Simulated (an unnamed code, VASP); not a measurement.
# CuF: VASP beside the unnamed code, part 2 of 2

Wanted: the spread between two codes on one cell, functional and k mesh. The cell is generated by rule, not measured, and may not be a known phase. The cell is taken from a series of runs on this material, whose earlier steps may have relaxed or scaled it; both programs get it as it stands.

VASP 6.6.1 and the unnamed code.

So far. Step 2 (unnamed code: single point, PBEsol): The run ends at a pressure of 0.29 GPa, with forces up to 0.14 eV/Å.

The structure was built from a prototype and need not be the compound's stable phase.

### Step 4. Comparison

Known differences besides the PAW data sets themselves: the data sets differ in valence electrons: 156 a cell in the unnamed code, 108 in VASP; the data sets hold 156 valence electrons in the unnamed code (default PAW (the set named soft_2) files) and 108 in VASP; the cutoff is 420 eV in the unnamed code and 600 eV in VASP; the unnamed code makes its cores anew for this functional, VASP keeps those of its PBE data sets. Total energies have different zeros and are not compared.

Both answers:

```csv
quantity,unnamed code,VASP,difference
pressure (GPa),0.29,0.14,+0.15
```

Forces on 10 of the 12 atoms, picked by the larger force of the two programs (eV/Å; atoms numbered as in POSCAR):

```csv
atom,"unnamed code x, y, z","VASP x, y, z"
Cu1,"-0.042, 0.117, 0.041","-0.044, 0.123, 0.043"
Cu2,"-0.081, -0.095, 0.041","-0.084, -0.099, 0.043"
Cu3,"0.123, -0.022, 0.041","0.128, -0.023, 0.043"
Cu4,"0.081, -0.095, -0.041","0.084, -0.099, -0.043"
Cu5,"0.042, 0.117, -0.041","0.044, 0.123, -0.043"
Cu6,"-0.123, -0.022, -0.041","-0.128, -0.023, -0.043"
F7,"0.000, 0.011, 0.000","0.000, 0.011, 0.000"
F8,"0.010, -0.006, 0.000","0.009, -0.005, 0.000"
F10,"0.000, 0.000, -0.142","0.000, 0.000, -0.114"
F12,"0.000, 0.000, 0.142","0.000, 0.000, 0.114"
```

The forces differ by 6.9 meV/Å r.m.s., which is 11.0 % of the r.m.s. force of 0.06 eV/Å (both taken over all components).

### Step 5. VASP: single point, PBEsol

A single point gives forces, pressure and levels at one fixed geometry, so differences don't come from the geometry; what else differs is listed under the comparison.

INCAR reads:

```
SYSTEM = CuF
PREC = Accurate
ENCUT = 600
EDIFF = 1E-06
NELM = 120
ISMEAR = 1
SIGMA = 0.2
LREAL = .FALSE.
ALGO = Normal
GGA = PS
NBANDS = 66
LASPH = .TRUE.
LORBIT = 11
LWAVE = .FALSE.
LCHARG = .FALSE.
ISIF = 2
GGA_COMPAT = .FALSE.
KPAR = 2
```

POSCAR reads:

```
CuF
1.0
    4.0836402963     -2.3576853681      0.0000000000
    4.0836355711      2.3576935525      0.0000000000
    0.0000000000      0.0000000000      6.4699573338
Cu F
6 6
Direct
    0.3216435441      0.3391780377      0.9999999216
    0.6725115429      0.6549767056      0.9999999216
    0.0058448762      0.0058447044      0.9999999216
    0.3450230981      0.3274882608      0.4999999216
    0.6608217660      0.6783562596      0.4999999216
    0.9941550993      0.9941549274      0.4999999216
    0.6666666544      0.3333331493      0.2499999216
    0.9999999878      0.6666664826      0.2499999216
    0.3333333211      0.9999998159      0.2499999216
    0.9999999878      0.3333331493      0.7159969919
    0.3333333211      0.6666664826      0.7499999216
    0.6666666544      0.9999998159      0.7840028513
```

KPOINTS reads:

```
Automatic mesh
0
Gamma
9 9 6
0 0 0
```

The projector-augmented-wave data sets are Cu and F (PBE family, release 64).

Started as:

```console
$ mpirun -np 2 vasp_std
```

Numbers of over 12 decimals in the logs are rounded to 6 here.

The log of the run:

```text
[banner, memory and clock lines left out]
running    2 mpi-ranks, on    1 nodes
[...]
[... a notice as in an earlier step ...]

 LDA part: xc-table for (Slater+PW92), standard interpolation
 POSCAR, INCAR and KPOINTS ok, starting setup
[...]
entering main loop
       N       E                     dE             d eps       ncg     rms          rms(c)
DAV:   1     0.163319688774E+04    0.16332E+04   -0.52352E+04  8456   0.294E+03
DAV:   2     0.343561667984E+03   -0.12896E+04   -0.12146E+04  8192   0.707E+02
DAV:   3    -0.858501111851E+01   -0.35215E+03   -0.33256E+03  9164   0.340E+02
DAV:   4    -0.515264948785E+02   -0.42941E+02   -0.41428E+02 12568   0.129E+02
[...]
DAV:  13    -0.469316604271E+02    0.46423E-05   -0.49756E-05 10510   0.676E-02    0.213E-02
DAV:  14    -0.469316539321E+02    0.64950E-05   -0.20562E-05 10008   0.478E-02    0.357E-03
DAV:  15    -0.469316540973E+02   -0.16522E-06   -0.55389E-06  8934   0.158E-02
   1 F= -.46931654E+02 E0= -.46942464E+02  d E =0.324292E-01
```

Parts of OUTCAR (step 5):

```text
  Total        0.4081797      0.4081797      0.4736105      0.0000000     -0.0000000      0.0000000
  in kB        5.2492433      5.2492433      6.0906917      0.0000000     -0.0000000      0.0000000
  external PRESSURE =       5.5297261 kB  Pullay stress =       0.0000000 kB

 POSITION                                       TOTAL-FORCE (eV/Angst)
 -----------------------------------------------------------------------------------
      2.69856      0.04134      6.46996        -0.052433      0.205480      0.102525
      5.42098     -0.04134      6.46996        -0.151734     -0.148148      0.102525
      0.04774     -0.00000      6.46996         0.204167     -0.057332      0.102525
      2.74629     -0.04134      3.23498         0.151735     -0.148148     -0.102525
      5.46872      0.04135      3.23498         0.052433      0.205480     -0.102525
      8.11954      0.00001      3.23498        -0.204167     -0.057332     -0.102525
      4.08364     -0.78589      1.61749        -0.000000      0.026046     -0.000000
      6.80606     -0.78589      1.61749         0.022557     -0.013023     -0.000000
      5.44485      1.57180      1.61749        -0.022557     -0.013023     -0.000000
      5.44485     -1.57179      4.63247        -0.000000     -0.000000     -0.123258
      4.08364      0.78590      4.85247        -0.000000     -0.000000     -0.000000
      6.80606      0.78590      5.07246        -0.000000     -0.000000      0.123258
 -----------------------------------------------------------------------------------
    total drift:                                0.000023      0.000048      0.001223

  FREE ENERGIE OF THE ION-ELECTRON SYSTEM (eV)
  ---------------------------------------------------
  free  energy   TOTEN  =       -46.9316540973 eV

  energy  without entropy=      -46.9640832885  energy(sigma->0) =      -46.94246383

[... 2 parts as in an earlier step ...]

[... 1 further part left out ...]
[key lines of the parts left out:]
E-fermi :   4.7997
```

The run ends at a pressure of 0.55 GPa, with forces up to 0.24 eV/Å.

### Step 6. The unnamed code: single point, PBEsol

The same cell, functional, mesh and smearing now go to the unnamed code, which takes its cutoff from its data sets.

The cell is taken from a series of runs on this material, whose earlier steps may have relaxed or scaled it; both programs get it as it stands.

input.yaml reads:

```yaml
crystal:
  lattice:
    - [4.0836402963, -2.3576853681, 0.0]
    - [4.0836355711, 2.3576935525, 0.0]
    - [0.0, 0.0, 6.4699573338]
  atoms:
    - { symbol: Cu, position: [0.3216436049, 0.3391782037, -7.84e-08] }
    - { symbol: Cu, position: [0.6725115108, 0.6549767664, 0.0] }
    - { symbol: Cu, position: [0.0058444603, 0.0058452419, 7.84e-08] }
    - { symbol: Cu, position: [0.3450230618, 0.327488463, 0.4999999216] }
    - { symbol: Cu, position: [0.6608218226, 0.6783565669, 0.5] }
    - { symbol: Cu, position: [-0.0058444603, -0.0058452419, 0.5000000784] }
    - { symbol: F, position: [0.6666666667, 0.3333333333, 0.2499998949] }
    - { symbol: F, position: [0.0, 0.6666666667, 0.2500000509] }
    - { symbol: F, position: [0.3333333333, 0.0, 0.2500000542] }
    - { symbol: F, position: [1.0, 0.3333333333, 0.7159966846] }
    - { symbol: F, position: [0.3333333333, 0.6666666667, 0.7499995379] }
    - { symbol: F, position: [0.6666666667, 0.0, 0.784002544] }
kpoints:
  mp_grid: { grid: [9, 9, 6] }
hamiltonian:
  xc: pbesol
scf:
  occupations: { method: methfessel_paxton, width: 0.2 }
output:
  forces: true
  stress: true
  eigenvalues: true
```

Started as:

```console
$ dft run input.yaml --threads 4 --pin off --max-ram 7168MiB --backend cpu --events-out ev --progress --plain --runs-dir out
```

The log of the run:

```text
[...]
Crystal: 12 atoms, lattice volume = 124.585 Å³
Basis set: ecut = 420 eV, 2427 PW (Γ), exchange–correlation on 64×64×90 points (8 copies of the dense FFT grid, shifted against one another)
Bands: 94, of which v1, the nominal top of the filled ones, is band 78 counted from 1 (77 counted from 0)
Symmetry: 6 space group operations
[...]
k-point 0: bands = [... 74 lower, 10.7757, 10.9306, 10.9319, 10.9551, 10.9551, 14.3090, 16.5257, 18.0474, ... 12 higher]
  k-point 1: bands = [... 74 lower, 10.7652, 11.0097, 11.0128, 11.0261, 11.0268, 13.7561, 17.0469, 17.9097, ... 12 higher]
  k-point 2: bands = [... 74 lower, 10.9412, 11.1264, 11.1362, 11.1365, 11.1647, 12.7581, 17.5066, 17.7114, ... 12 higher]
  k-point 61: bands = [... 74 lower, 10.7587, 10.7684, 10.8198, 10.8198, 13.4941, 13.4941, 13.8676, 13.9080, ... 12 higher]
[key lines of the parts left out:]
SCF converged after 11 iterations
Free energy (F): -44327.551428 eV
Fermi energy:    11.207342 eV
P = ⅓ Tr σ = 0.7015 GPa (7.015 kbar)
```

Wall time 19 s (4 threads of Arm Neoverse V2, shared host); peak memory 0.83 GiB.

The run ends at a pressure of 0.70 GPa, with forces up to 0.23 eV/Å.

### Step 7. Side by side

Compared:

```csv
quantity,unnamed code,VASP,difference
pressure (GPa),0.70,0.55,+0.15
```

Forces on 10 of the 12 atoms, picked by the larger force of the two programs (eV/Å; atoms numbered as in POSCAR):

```csv
atom,"unnamed code x, y, z","VASP x, y, z"
Cu1,"-0.050, 0.196, 0.099","-0.052, 0.205, 0.103"
Cu2,"-0.145, -0.142, 0.099","-0.152, -0.148, 0.103"
Cu3,"0.195, -0.054, 0.099","0.204, -0.057, 0.103"
Cu4,"0.145, -0.142, -0.099","0.152, -0.148, -0.103"
Cu5,"0.050, 0.196, -0.099","0.052, 0.205, -0.103"
Cu6,"-0.195, -0.054, -0.099","-0.204, -0.057, -0.103"
F8,"0.023, -0.013, 0.000","0.023, -0.013, 0.000"
F9,"-0.023, -0.013, 0.000","-0.023, -0.013, 0.000"
F10,"0.000, 0.000, -0.165","0.000, 0.000, -0.123"
F12,"0.000, 0.000, 0.165","0.000, 0.000, 0.123"
```

The forces differ by 11 meV/Å r.m.s., which is 10.6 % of the r.m.s. force of 0.10 eV/Å (both taken over all components).

### Step 8. VASP: single point, PBEsol

With cell and atoms fixed, the geometry can't cause a difference; cores, projectors, grids and the points listed under the comparison can.

INCAR is that of step 5.

POSCAR reads:

```
CuF
1.0
    4.0836402963     -2.3576853681      0.0000000000
    4.0836355711      2.3576935525      0.0000000000
    0.0000000000      0.0000000000      6.4699573338
Cu F
6 6
Direct
    0.3163300036      0.3418347215      0.9999998860
    0.6751683048      0.6496630870      0.9999998860
    0.0085016381      0.0085013882      0.9999998860
    0.3503366274      0.3248314096      0.4999998860
    0.6581649929      0.6836697108      0.4999998860
    0.9914983262      0.9914980763      0.4999998860
    0.6666666488      0.3333330656      0.2499998860
    0.9999999822      0.6666663989      0.2499998860
    0.3333333155      0.9999997322      0.2499998860
    0.9999999822      0.3333330656      0.7005410792
    0.3333333155      0.6666663989      0.7499998860
    0.6666666488      0.9999997322      0.7994586929
```

KPOINTS is that of step 5.

Started as:

```console
$ mpirun -np 2 vasp_std
```

The log of the run:

```text
[... set-up lines as in an earlier step ...]
 entering main loop
       N       E                     dE             d eps       ncg     rms          rms(c)
DAV:   1     0.163667654461E+04    0.16367E+04   -0.52333E+04  8416   0.294E+03
DAV:   2     0.343630344060E+03   -0.12930E+04   -0.12174E+04  8200   0.708E+02
DAV:   3    -0.838168819146E+01   -0.35201E+03   -0.33312E+03  9222   0.339E+02
DAV:   4    -0.516051575598E+02   -0.43223E+02   -0.41714E+02 12612   0.129E+02
[...]
DAV:  14    -0.469833459064E+02    0.54666E-05   -0.23639E-05 11688   0.702E-02    0.844E-03
DAV:  15    -0.469833455116E+02    0.39482E-06   -0.14480E-05 11288   0.258E-02    0.399E-03
DAV:  16    -0.469833453065E+02    0.20510E-06   -0.15903E-06  5352   0.126E-02
   1 F= -.46983345E+02 E0= -.46993895E+02  d E =0.316480E-01
```

OUTCAR, selected parts (step 8):

```text
  Total        1.1650505      1.1650505      1.1188411      0.0000000      0.0000000      0.0000000
  in kB       14.9826996     14.9826996     14.3884416      0.0000000      0.0000000      0.0000000
  external PRESSURE =      14.7846136 kB  Pullay stress =       0.0000000 kB

 POSITION                                       TOTAL-FORCE (eV/Angst)
 -----------------------------------------------------------------------------------
      2.68771      0.06013      6.46996        -0.047467      0.321813      0.203262
      5.41013     -0.06013      6.46996        -0.254965     -0.202014      0.203262
      0.06943     -0.00000      6.46996         0.302431     -0.119799      0.203262
      2.75714     -0.06013      3.23498         0.254965     -0.202013     -0.203262
      5.47957      0.06014      3.23498         0.047466      0.321813     -0.203262
      8.09784      0.00001      3.23498        -0.302431     -0.119800     -0.203262
      4.08364     -0.78589      1.61749        -0.000000      0.051996     -0.000000
      6.80606     -0.78589      1.61749         0.045030     -0.025998     -0.000000
      5.44485      1.57180      1.61749        -0.045030     -0.025998     -0.000000
      5.44485     -1.57179      4.53247         0.000000      0.000000     -0.046919
      4.08364      0.78590      4.85247         0.000000      0.000000     -0.000000
      6.80606      0.78590      5.17246         0.000000      0.000000      0.046919
 -----------------------------------------------------------------------------------
    total drift:                                0.000039      0.000499      0.001658

  FREE ENERGIE OF THE ION-ELECTRON SYSTEM (eV)
  ---------------------------------------------------
  free  energy   TOTEN  =       -46.9833453065 eV

  energy  without entropy=      -47.0149933175  energy(sigma->0) =      -46.99389464

[... 2 parts as in an earlier step ...]

[... 1 further part left out ...]
[key lines of the parts left out:]
E-fermi :   4.8162
```

The run ends at a pressure of 1.48 GPa, with forces up to 0.38 eV/Å.

### Step 9. The unnamed code: single point, PBEsol

The same cell, functional, mesh and smearing now go to the unnamed code, which takes its cutoff from its data sets.

The cell is taken from a series of runs on this material, whose earlier steps may have relaxed or scaled it; both programs get it as it stands.

input.yaml reads:

```yaml
crystal:
  lattice:
    - [4.0836402963, -2.3576853681, 0.0]
    - [4.0836355711, 2.3576935525, 0.0]
    - [0.0, 0.0, 6.4699573338]
  atoms:
    - { symbol: Cu, position: [0.316330092, 0.3418349629, -1.14e-07] }
    - { symbol: Cu, position: [0.6751682581, 0.6496631754, 0.0] }
    - { symbol: Cu, position: [0.0085010331, 0.0085021701, 1.14e-07] }
    - { symbol: Cu, position: [0.3503365747, 0.3248317037, 0.499999886] }
    - { symbol: Cu, position: [0.6581650752, 0.6836701579, 0.5] }
    - { symbol: Cu, position: [-0.0085010331, -0.0085021701, 0.500000114] }
    - { symbol: F, position: [0.6666666667, 0.3333333333, 0.2499998471] }
    - { symbol: F, position: [0.0, 0.6666666667, 0.250000074] }
    - { symbol: F, position: [0.3333333333, 0.0, 0.2500000789] }
    - { symbol: F, position: [1.0, 0.3333333333, 0.7005406321] }
    - { symbol: F, position: [0.3333333333, 0.6666666667, 0.7499993279] }
    - { symbol: F, position: [0.6666666667, 0.0, 0.7994582458] }
kpoints:
  mp_grid: { grid: [9, 9, 6] }
hamiltonian:
  xc: pbesol
scf:
  occupations: { method: methfessel_paxton, width: 0.2 }
output:
  forces: true
  stress: true
  eigenvalues: true
```

Started as:

```console
$ dft run input.yaml --threads 4 --pin off --max-ram 7168MiB --backend cpu --events-out ev --progress --plain --runs-dir out
```

The log of the run:

```text
[...]
Crystal: 12 atoms, lattice volume = 124.585 Å³
Basis set: ecut = 420 eV, 2427 PW (Γ), exchange–correlation on 64×64×90 points (8 copies of the dense FFT grid, shifted against one another)
Bands: 94, of which v1, the nominal top of the filled ones, is band 78 counted from 1 (77 counted from 0)
Symmetry: 6 space group operations
[...]
k-point 0: bands = [... 74 lower, 10.7650, 10.9586, 10.9645, 11.0023, 11.0023, 14.2444, 16.4465, 17.8855, ... 12 higher]
  k-point 1: bands = [... 74 lower, 10.7604, 11.0273, 11.0351, 11.0609, 11.0634, 13.7160, 16.8836, 17.7403, ... 12 higher]
  k-point 2: bands = [... 74 lower, 10.9029, 11.1371, 11.1594, 11.1608, 11.1967, 12.7466, 17.2521, 17.5637, ... 12 higher]
  k-point 61: bands = [... 74 lower, 10.7803, 10.7980, 10.8666, 10.8666, 13.3757, 13.3757, 13.8923, 13.9720, ... 12 higher]
[key lines of the parts left out:]
SCF converged after 8 iterations
Free energy (F): -44327.611527 eV
Fermi energy:    11.224638 eV
P = ⅓ Tr σ = 1.4564 GPa (14.564 kbar)
```

Wall time 17 s (4 threads of Arm Neoverse V2, shared host); peak memory 0.84 GiB.

The run ends at a pressure of 1.46 GPa, with forces up to 0.37 eV/Å.

### Step 10. Comparison

Compared:

```csv
quantity,unnamed code,VASP,difference
pressure (GPa),1.46,1.48,-0.02
```

Forces on 10 of the 12 atoms, picked by the larger force of the two programs (eV/Å; atoms numbered as in POSCAR):

```csv
atom,"unnamed code x, y, z","VASP x, y, z"
Cu1,"-0.046, 0.306, 0.196","-0.047, 0.322, 0.203"
Cu2,"-0.242, -0.193, 0.196","-0.255, -0.202, 0.203"
Cu3,"0.288, -0.114, 0.196","0.302, -0.120, 0.203"
Cu4,"0.242, -0.193, -0.196","0.255, -0.202, -0.203"
Cu5,"0.046, 0.306, -0.196","0.047, 0.322, -0.203"
Cu6,"-0.288, -0.114, -0.196","-0.302, -0.120, -0.203"
F7,"0.000, 0.052, 0.000","0.000, 0.052, 0.000"
F8,"0.045, -0.026, 0.000","0.045, -0.026, 0.000"
F10,"0.000, 0.000, -0.104","0.000, 0.000, -0.047"
F12,"0.000, 0.000, 0.104","0.000, 0.000, 0.047"
```

The forces differ by 15 meV/Å r.m.s., which is 9.7 % of the r.m.s. force of 0.16 eV/Å (both taken over all components).

### Step 11. Further runs

The difference is large enough to ask for its cause, so further runs change the set-up of one program at a time, as the table lists.

```csv
run,r.m.s. force difference (meV/Å)
as above,15
VASP with the data sets Cu_sv_GW and F and a cutoff of 700 eV,5.9
```

### Step 12. What came out

| Item | Value |
| --- | --- |
| r.m.s. force difference (single point, PBEsol) | 6.9 meV/Å |
| r.m.s. force difference (single point, PBEsol) | 11 meV/Å |
| r.m.s. force difference (single point, PBEsol) | 15 meV/Å |

What this shows: The r.m.s. force difference is 15 meV/Å (single point, PBEsol), beyond the 12 meV/Å picked in this series as the mark of a large difference. For single point, PBEsol: with VASP with the data sets Cu_sv_GW and F and a cutoff of 700 eV the r.m.s. force difference shrinks in size, from 15 to 5.9 meV/Å. 3 further runs on this material are not shown. Differences of this kind measure data sets and numerical settings, not the functional's error against experiment.

[Lines on the potential files, build, host, timing and source positions are cut from VASP's logs without a mark.]

[Logs are printed without paths, hosts, clocks, repeated set-up lines and the standing remarks that a program may print on its own settings, such as how far it seeks lower states.]

[Hosts, paths, dates, database ids (printed as entryN), source tags and the programs' standing remarks are cut or masked in the printed files.]
